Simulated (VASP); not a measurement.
Input:

```xyz
6
Lattice="3.3202 0.0000 0.0000 -1.6601 2.8754 0.0000 0.0000 0.0000 12.6018" Properties=species:S:1:pos:R:3 pbc="T T T"
Ta     0.0000     0.0000     3.1504
Ta     0.0000     0.0000     9.4513
S      0.0000     1.9169     1.6036
S      1.6601     0.9585     7.9044
S      0.0000     1.9169     4.6973
S      1.6601     0.9585    10.9982
```

The numbers are results of SCAN meta-GGA, VASP's PBE PAW potentials (set 64) (plane waves; VASP 6.6.1), not measurements. Settings: 400 eV cut-off, 12×12×3 Γ-centred mesh, tetrahedra with Blöchl corrections, potentials Ta_pv S.

Unless said otherwise, spin-orbit coupling is left out, though it shifts the bands of the heavy elements here.

Tabulate the total density of states (states/eV per cell) against energy (eV; zero at the valence-band maximum or, without a gap, the Fermi level).

```tsv
E (eV)	DOS (states/eV)
-9.95	0.00
-9.64	0.00
-9.23	0.00
-8.92	0.00
-8.62	0.00
-8.21	0.00
-7.90	0.00
-7.49	0.00
-7.18	0.00
-6.87	0.00
-6.46	0.00
-6.15	0.69
-5.85	2.71
-5.44	6.12
-5.13	3.99
-4.82	3.40
-4.41	4.40
-4.10	9.56
-3.79	2.34
-3.38	3.24
-3.08	9.12
-2.67	4.46
-2.36	3.19
-2.05	6.83
-1.64	5.66
-1.33	3.85
-1.02	1.91
-0.61	0.41
-0.31	2.82
0.00	4.56
0.41	2.08
0.72	0.83
1.03	0.48
1.44	0.23
1.74	0.00
2.15	0.00
2.46	0.00
2.77	0.62
3.18	4.95
3.49	6.57
```
Within 2 eV below the Fermi level the largest weight inside VASP's projection spheres is S p, then Ta d.

The structure comes from a measured TaS2 entry (P6_3/mmc) of the Crystallography Open Database, whose conditions weren't checked. It was relaxed first.
